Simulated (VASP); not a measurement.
# PbBrF in VASP: further runs, part 2 of 2

VASP 6.6.1. Earlier steps stand in the parts before.

### 3 Single point, PBE

Contents of INCAR:

```
ALGO = Fast
EDIFF = 1E-6
ENCUT = 520
GGA = PE
ISIF = 2
ISMEAR = -1
LASPH = True
LCHARG = False
LREAL = False
LWAVE = False
NBANDS = 68
NELM = 100
PREC = Accurate
SIGMA = 0.05
```

Contents of KPOINTS:

```
k-points
0
Gamma
  2 4 1
```

Contents of POSCAR:

```
PbBrF
1.0
   -7.6119790000      0.0000000000      0.0000000000
    0.0759000000      4.1175040000      0.0000000000
    0.0000000000      0.0000000000    -17.1195170000
Pb Br F
4 4 4
Direct
    0.7977931853      0.0005003031      0.9374159914
    0.7901299250      0.0596494867      0.6991172707
    0.2076087855      0.5362544882      0.8184895637
    0.1666702302      0.5404254616      0.5783488518
    0.3625771824      0.0387470176      0.9269319923
    0.3588492113      0.0643433498      0.7039237147
    0.6728296350      0.5431232125      0.8173355592
    0.6355090387      0.5039322366      0.5809152793
    0.9469839461      0.4846496810      0.9485654297
    0.0461515140      0.5215198334      0.7049505544
    0.9966295285      0.0601850053      0.8305375672
    0.0352503391      0.0473233299      0.5834860294
```

Potentials or basis: VASP PAW PBE potentials, release 64 (Pb_d, Br, F).

Started as:

```
cat potpaw_PBE.64/Pb_d/POTCAR potpaw_PBE.64/Br/POTCAR potpaw_PBE.64/F/POTCAR > POTCAR
mpirun -np 1 vasp_std > vasp.out
```

OUTCAR:

```text
EDIFF = 1E-6
   ENCUT = 520
   GGA = PE
   ISIF = 2
   ISMEAR = -1
   LASPH = True
   LREAL = False
   NELM = 100
   PREC = Accurate

 ion  position               nearest neighbor table
   1  0.798  0.001  0.937-   9 2.28  11 2.38   9 2.43   7 2.93   7 3.19   5 3.32   2 4.09
   2  0.790  0.060  0.699-  10 2.70  12 2.72  11 2.74  10 2.98   8 2.98   7 2.99   7 3.06   8 3.26
                             6 3.28   4 4.03   1 4.09
   3  0.208  0.536  0.818-  10 2.30  11 2.52  11 2.72   9 2.99   5 3.01   6 3.01   5 3.02   6 3.13
                             4 4.12
   4  0.167  0.540  0.578-  12 2.25  12 2.33  10 2.35   6 3.27   6 3.36   2 4.03   3 4.12
   5  0.363  0.039  0.927-   3 3.01   3 3.02   1 3.32
   6  0.359  0.064  0.704-   3 3.01   3 3.13   4 3.27   2 3.28   4 3.36
   7  0.673  0.543  0.817-   1 2.93   2 2.99   2 3.06   1 3.19
   8  0.636  0.504  0.581-   2 2.98   2 3.26
   9  0.947  0.485  0.949-   1 2.28   1 2.43   3 2.99
  10  0.046  0.522  0.705-   3 2.30   4 2.35   2 2.70   2 2.98
  11  0.997  0.060  0.831-   1 2.38   3 2.52   3 2.72   2 2.74
  12  0.035  0.047  0.583-   4 2.25   4 2.33   2 2.72

  Warning from LATTYP: Monoclinic adjustment (A1->A3, A2->A1, A3->A2)!
  LATTYP: Found a simple monoclinic cell.
 ALAT       =     4.1182034918
 B/A-ratio  =     4.1570352301
 C/A-ratio  =     1.8483736938
 COS(beta)  =    -0.0184303666

  Lattice vectors:

 A1 = (   0.0759000000,   4.1175040000,   0.0000000000)
 A2 = (   0.0000000000,   0.0000000000, -17.1195170000)
 A3 = (  -7.6119790000,   0.0000000000,   0.0000000000)

Analysis of symmetry for initial positions (statically):
=====================================================================
 Subroutine PRICEL returns:
 Original cell was already a primitive cell.

 Routine SETGRP: Setting up the symmetry group for a
 simple monoclinic supercell.

 Subroutine GETGRP returns: Found  1 space group operations
 (whereof  1 operations were pure point group operations)
 out of a pool of  4 trial point group operations.

The static configuration has the point symmetry C_1 .

Analysis of symmetry for dynamics (positions and initial velocities):
=====================================================================
 Subroutine PRICEL returns:
 Original cell was already a primitive cell.

 Routine SETGRP: Setting up the symmetry group for a
 simple monoclinic supercell.

 Subroutine GETGRP returns: Found  1 space group operations
 (whereof  1 operations were pure point group operations)
 out of a pool of  4 trial point group operations.

The dynamic configuration has the point symmetry C_1 .

 Subroutine INISYM returns: Found  1 space group operations
 (whereof  1 operations are pure point group operations),
 and found     1 'primitive' translations

----------------------------------------------------------------------------------------

                                     Primitive cell

  volume of cell :     536.5660

  direct lattice vectors                    reciprocal lattice vectors
    -7.611979000  0.000000000  0.000000000    -0.131371881  0.002421643  0.000000000
     0.075900000  4.117504000  0.000000000     0.000000000  0.242865581  0.000000000
     0.000000000  0.000000000-17.119517000     0.000000000  0.000000000 -0.058412863
[... 69 lines left out ...]
   total plane-waves  NPLWV = 245760
   dimension x,y,z NGX =    60 NGY =   32 NGZ =  128
   dimension x,y,z NGXF=   120 NGYF=   64 NGZF=  256
   ions per type =               4   4   4
   NGX,Y,Z   is equivalent  to a cutoff of  13.10, 12.92, 12.43 a.u.
   NGXF,Y,Z  is equivalent  to a cutoff of  26.21, 25.84, 24.86 a.u.
 SYSTEM =  unknown system
   PREC   = accura    normal or accurate (medium, high low for compatibility)
   ISTART =      0    job   : 0-new  1-cont  2-samecut
   ICHARG =      2    charge: 1-file 2-atom 10-const
   ISPIN  =      1    spin polarized calculation?
   LNONCOLLINEAR =      F non collinear calculations
   LSORBIT =      F    spin-orbit coupling
   LASPH  =      T    aspherical Exc in radial PAW
   ENCUT  =  520.0 eV  38.22 Ry    6.18 a.u.  14.15  7.66 31.83*2*pi/ulx,y,z
   NELM   =    100;   NELMIN=  2; NELMDL= -5     # of ELM steps
   EDIFF  = 0.1E-05   stopping-criterion for ELM
   LREAL  =      F    real-space projection
   EDIFFG = 0.1E-04   stopping-criterion for IOM
   NSW    =      0    number of steps for IOM
   IBRION =     -1    ionic relax: 0-MD 1-quasi-New 2-CG
   NFREE  =      0    steps in history (QN), initial steepest desc. (CG)
   ISIF   =      2    stress and relaxation
   ISYM   =      2    0-nonsym 1-usesym 2-fastsym
   POTIM  = 0.5000    time-step for ionic-motion
   TEBEG  =    0.0;   TEEND  =   0.0 temperature during run
   PSTRESS=    0.0 pullay stress
   NELECT =     112.0000    total number of electrons
   NUPDOWN=      -1.0000    fix difference up-down
   EMIN   =  10.00;   EMAX   =-10.00  energy-range for DOS
   EFERMI =   0.00;   METHOD = LEGACY
   ISMEAR =    -1;   SIGMA  =   0.05  broadening in eV -4-tet -1-fermi 0-gaus
   EFERMI_NEDOS =   21; number of points for ismear=-14 and -15
   IALGO  =     68    algorithm
   IMIX   =      4    mixing-type and parameters
     AMIX     =   0.40;   BMIX     =  1.00
     AMIX_MAG =   1.60;   BMIX_MAG =  1.00
  volume/ion in A,a.u.               =      44.71       301.74
  Fermi-wavevector in a.u.,A,eV,Ry     =   0.971121  1.835152 12.831315  0.943075
  Thomas-Fermi vector in A             =   2.101312
   LORBIT       =      0    0 simple, 1 ext, 2 COOP (PROOUT), +10 PAW based schemes
   GGA     = PE    functional components
   LHFCALC =     F    Hartree Fock is set to
   AEXX    =    0.0000 exact exchange contribution
   IVDW    =     0    specifies the selected vdW correction
   LEPSILON=     F    determine dielectric tensor
   LRPA    =     F    only Hartree local field effects (RPA)
 non-spin polarized calculation
 RMM-DIIS sequential band-by-band and
  energy-cutoff  :      520.00
  volume of cell :      536.57
 maximum number of plane-waves:     14486
 NGX is ok and might be reduce to    60
   NGX = 29   NGY = 15   NGZ = 63

 number of electron     112.0000016 magnetization

 Free energy of the ion-electron system (eV)
  ---------------------------------------------------
  ext. energy  EPLUGINS =         0.00000000
  ---------------------------------------------------
  free energy    TOTEN  =       -46.15218999 eV

  energy without entropy =      -46.15218999  energy(sigma->0) =      -46.15218999

 E-fermi :  -0.0140     XC(G=0):  -5.4012

 val. band max:       -1.1283429570   @ k =   0.0000   0.2500   0.0000
 cond. band min:       1.0723428087   @ k =   0.5000   0.0000   0.0000
 fundamental gap:      2.2006857658
 Fermi energy:        -0.0140033358

 k-point     1 :       0.0000    0.0000    0.0000
  band No.  band energies     occupation
      1     -24.2449      2.00000
      2     -23.8751      2.00000
      3     -23.0721      2.00000
      4     -22.6954      2.00000
      5     -17.8874      2.00000
      6     -17.8727      2.00000
[... 415 lines left out ...]
     67       4.7340      0.00000
     68       5.0784      0.00000

------------------------ aborting loop because EDIFF is reached ----------------------------------------

  FORCE on cell =-STRESS in cart. coord.  units (eV):
  Direction    XX          YY          ZZ          XY          YZ          ZX
  --------------------------------------------------------------------------------------
  -------------------------------------------------------------------------------------
  Total        3.2927867      8.0730639      5.3632941     -0.6429391     -0.8903120      0.6832640
  in kB        9.8322081     24.1060388     16.0147099     -1.9198058     -2.6584575      2.0402152
  external PRESSURE =      16.6509856 kB  Pullay stress =       0.0000000 kB

 VOLUME and BASIS-vectors are now :
 -----------------------------------------------------------------------------
  energy-cutoff  :      520.00
  volume of cell :      536.57
      direct lattice vectors                 reciprocal lattice vectors
    -7.611979000  0.000000000  0.000000000    -0.131371881  0.002421643  0.000000000
     0.075900000  4.117504000  0.000000000     0.000000000  0.242865581  0.000000000
     0.000000000  0.000000000-17.119517000     0.000000000  0.000000000 -0.058412863

 POSITION                                       TOTAL-FORCE (eV/Angst)
 -----------------------------------------------------------------------------------
     -6.07275      0.00206    -16.04811        -0.175408     -0.080074     -0.093405
     -6.00993      0.24561    -11.96855         0.147873     -0.124530      0.354504
     -1.53961      2.20803    -14.01215        -0.309743      0.051992     -1.392085
     -1.22767      2.22520     -9.90105        -0.861311      0.203690     -0.714502
     -2.75699      0.15954    -15.86863        -0.300872      0.085049     -0.643816
     -2.72667      0.26493    -12.05083        -0.289078     -0.312517      0.497145
     -5.08034      2.23631    -13.99239         0.465546     -0.143486      0.315282
     -4.79923      2.07494     -9.94499        -0.342870      0.289511      0.220222
     -7.17164      1.99555    -16.23898        -0.242514      0.565882     -0.375596
     -0.31172      2.14736    -12.06841         1.013855      0.162526      1.446219
     -7.58175      0.24781    -14.21840         0.271529     -0.403938      0.148333
     -0.26473      0.19485     -9.98900         0.622993     -0.294104      0.237701
 -----------------------------------------------------------------------------------
    total drift:                               -0.001426     -0.000251      0.000351

  FREE ENERGIE OF THE ION-ELECTRON SYSTEM (eV)
  ---------------------------------------------------
  free  energy   TOTEN  =       -46.1521899930 eV

  energy  without entropy=      -46.1521899927  energy(sigma->0) =      -46.15218999
```

It took 4.4 min on 1 thread of Intel Xeon 6975P-C (Granite Rapids), shared host; peak memory 0.64 GiB.

Results:

| Quantity | Value |
| --- | --- |
| Free energy | -46.1522 eV |
| Largest force | 1.774 eV/Å |
| Band gap on the k mesh | 2.20 eV, indirect (least direct gap 2.33 eV) |

Forces in eV/Å, atoms in the order of the input:
```
Pb  -0.175 -0.080 -0.093
Pb   0.148 -0.125  0.355
Pb  -0.310  0.052 -1.392
Pb  -0.861  0.204 -0.715
Br  -0.301  0.085 -0.644
Br  -0.289 -0.313  0.497
Br   0.466 -0.143  0.315
Br  -0.343  0.290  0.220
F   -0.243  0.566 -0.376
F    1.014  0.163  1.446
F    0.272 -0.404  0.148
F    0.623 -0.294  0.238
```

Caveat: spin-orbit coupling is left out, which as a rule narrows the gap of such compounds by several tenths of an eV.

### 4 Single point, PBE

Contents of INCAR:

```
SYSTEM = PbBrF
PREC = Accurate
ENCUT = 520
EDIFF = 1E-7
ISMEAR = -1
SIGMA = 0.05
LREAL = .FALSE.
LASPH = .TRUE.
NELM = 100
ALGO = Fast
ISIF = 2
LWAVE = .FALSE.
LCHARG = .FALSE.
GGA = PE
NBANDS = 68
```

Contents of KPOINTS:

```
regular mesh
0
G
  2 4 1
  0 0 0
```

Contents of POSCAR:

```
PbBrF
1.0
   -7.6119790000      0.0000000000      0.0000000000
    0.0759000000      4.1175040000      0.0000000000
    0.0000000000      0.0000000000    -17.1195170000
Pb Br F
4 4 4
Direct
    0.7996431330      0.0056750400      0.9376909991
    0.7866102906      0.0696839639      0.7006106539
    0.2145100729      0.5422025091      0.8209950082
    0.1639842509      0.5224067785      0.5803660232
    0.3614673383      0.0564135457      0.9262834927
    0.3589646860      0.0575975154      0.7082453319
    0.6773557269      0.5545002506      0.8187536482
    0.6367709611      0.4927033465      0.5768847334
    0.9257019338      0.5055162059      0.9572070871
    0.0335829316      0.5236570505      0.6903167887
    0.9825490128      0.0916001539      0.8330140973
    0.0451146979      0.0278146664      0.5724604263
```

Potentials or basis: VASP PAW PBE potentials, release 64 (Pb_d, Br, F).

Started as:

```
cat potpaw_PBE.64/Pb_d/POTCAR potpaw_PBE.64/Br/POTCAR potpaw_PBE.64/F/POTCAR > POTCAR
mpirun -np 1 vasp_std > vasp.out
```

OUTCAR:

```text
SYSTEM = PbBrF
   PREC = Accurate
   ENCUT = 520
   EDIFF = 1E-7
   ISMEAR = -1
   LREAL = .FALSE.
   LASPH = .TRUE.
   NELM = 100
   ISIF = 2
   GGA = PE

 ion  position               nearest neighbor table
   1  0.800  0.006  0.938-   9 2.28  11 2.29   9 2.31   7 2.90   7 3.19   5 3.35   2 4.07
   2  0.787  0.070  0.701-  10 2.63  11 2.71  12 2.95  10 2.96   7 2.97   8 2.98   7 3.04   6 3.26
                             8 3.37   4 3.97   1 4.07
   3  0.215  0.542  0.821-  11 2.55  10 2.63  11 2.90   5 2.93   5 2.98   6 3.00   6 3.06   4 4.14

[... 643 lines left out ...]
 VOLUME and BASIS-vectors are now :
 -----------------------------------------------------------------------------
  energy-cutoff  :      520.00
  volume of cell :      536.57
      direct lattice vectors                 reciprocal lattice vectors
    -7.611979000  0.000000000  0.000000000    -0.131371881  0.002421643  0.000000000
     0.075900000  4.117504000  0.000000000     0.000000000  0.242865581  0.000000000
     0.000000000  0.000000000-17.119517000     0.000000000  0.000000000 -0.058412863

 POSITION                                       TOTAL-FORCE (eV/Angst)
 -----------------------------------------------------------------------------------
     -6.08644      0.02337    -16.05282         0.340208      0.102415     -0.492325
     -5.98237      0.28692    -11.99412         0.226448     -0.112576      0.861967
     -1.59169      2.23252    -14.05504         0.154410      0.010891     -0.447223
     -1.20859      2.15101     -9.93559        -1.600055      0.270704      1.000319
     -2.74720      0.23228    -15.85753        -0.095704     -0.003468     -0.658168
     -2.72806      0.23716    -12.12482        -0.211160     -0.116916      0.343450
     -5.11393      2.28316    -14.01667         0.689830     -0.178158      0.457787
     -4.80969      2.02871     -9.87599        -0.328257      0.237463     -0.103277
     -7.00806      2.08146    -16.38692        -0.721075      0.374912     -0.457051
     -0.21589      2.15616    -11.81789         0.937840      0.075956     -0.918899
     -7.47219      0.37716    -14.26080        -0.276122     -0.428085      0.281650
     -0.34130      0.11453     -9.80025         0.883637     -0.233138      0.131770
 -----------------------------------------------------------------------------------
    total drift:                                0.000101      0.001582      0.001402

  FREE ENERGIE OF THE ION-ELECTRON SYSTEM (eV)
  ---------------------------------------------------
  free  energy   TOTEN  =       -46.1727482270 eV

  energy  without entropy=      -46.1727482270  energy(sigma->0) =      -46.17274823
```

OSZICAR:

```text
N       E                     dE             d eps       ncg     rms          rms(c)
DAV:   1     0.129204828663E+04    0.12920E+04   -0.49578E+04   824   0.149E+03
DAV:   2     0.151702401925E+03   -0.11403E+04   -0.10910E+04   976   0.401E+02
DAV:   3    -0.424216756345E+02   -0.19412E+03   -0.19061E+03  1080   0.198E+02
DAV:   4    -0.510970234961E+02   -0.86753E+01   -0.86231E+01   968   0.502E+01
[... 15 lines left out ...]
RMM:  20    -0.461727456123E+02   -0.10128E-04   -0.21002E-06   927   0.406E-03    0.339E-04
RMM:  21    -0.461727471844E+02   -0.15721E-05   -0.46383E-07   773   0.229E-03    0.264E-04
RMM:  22    -0.461727479029E+02   -0.71849E-06   -0.17314E-07   660   0.164E-03    0.831E-05
RMM:  23    -0.461727481272E+02   -0.22433E-06   -0.69035E-08   625   0.139E-03    0.543E-05
RMM:  24    -0.461727482270E+02   -0.99797E-07   -0.41475E-08   596   0.117E-03
   1 F= -.46172748E+02 E0= -.46172748E+02  d E =-.699072E-10
```

stdout:

```text
POSCAR found type information on POSCAR PbBrF
 POSCAR found :  3 types and      12 ions
 scaLAPACK will be used
 LDA part: xc-table for (Slater+PW92), standard interpolation
 POSCAR, INCAR and KPOINTS ok, starting setup
 FFT: planning ... GRIDC
 FFT: planning ... GRID_SOFT
 FFT: planning ... GRID
 WAVECAR not read
 entering main loop
```

Wall time 4.1 min (1 thread of Intel Xeon 6975P-C (Granite Rapids), shared host); peak memory 0.63 GiB.

What came out:

| Quantity | Value |
| --- | --- |
| Free energy | -46.1727 eV |
| Largest force | 1.906 eV/Å |
| Band gap on the k mesh | 2.68 eV, direct |

Forces in eV/Å, atoms in the order of the input:
```
Pb   0.340  0.102 -0.492
Pb   0.226 -0.113  0.862
Pb   0.154  0.011 -0.447
Pb  -1.600  0.271  1.000
Br  -0.096 -0.003 -0.658
Br  -0.211 -0.117  0.343
Br   0.690 -0.178  0.458
Br  -0.328  0.237 -0.103
F   -0.721  0.375 -0.457
F    0.938  0.076 -0.919
F   -0.276 -0.428  0.282
F    0.884 -0.233  0.132
```

Caveat: spin-orbit coupling is left out, which as a rule narrows the gap of such compounds by several tenths of an eV.
